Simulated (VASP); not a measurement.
Input:

```xyz
1
Lattice="0.0000 1.9150 1.9150 1.9150 0.0000 1.9150 1.9150 1.9150 0.0000" Properties=species:S:1:pos:R:3 pbc="T T T"
Ru     0.0000     0.0000     0.0000
```

Computed with PBEsol GGA, VASP's PBE PAW potentials (set 64) (plane waves; VASP). Run with 400 eV cut-off, 15×15×15 Γ-centred mesh, first-order Methfessel-Paxton smearing of 0.10 eV, potentials Ru_pv.

Energy and stress use the plane-wave basis of the starting cell.

The ions, cell shape and volume are relaxed. Which structure does the run end with?

```xyz
1
Lattice="0.0000 1.8829 1.8829 1.8829 0.0000 1.8829 1.8829 1.8829 0.0000" Properties=species:S:1:pos:R:3 pbc="T T T"
Ru     0.0000     0.0000     0.0000
```
Space group Fm-3m (225), at a tolerance of 0.03 Å.

How do energy and volume change from the first to the last step?

The energy (σ→0) changes by -35.8 meV/atom and the volume by -4.9 %, in 7 ionic steps.

The structure comes from a measured Ru entry (Fm-3m) of the Crystallography Open Database, whose conditions weren't checked. This run relaxes it. Symmetry was kept, so distortions that lower it aren't found.
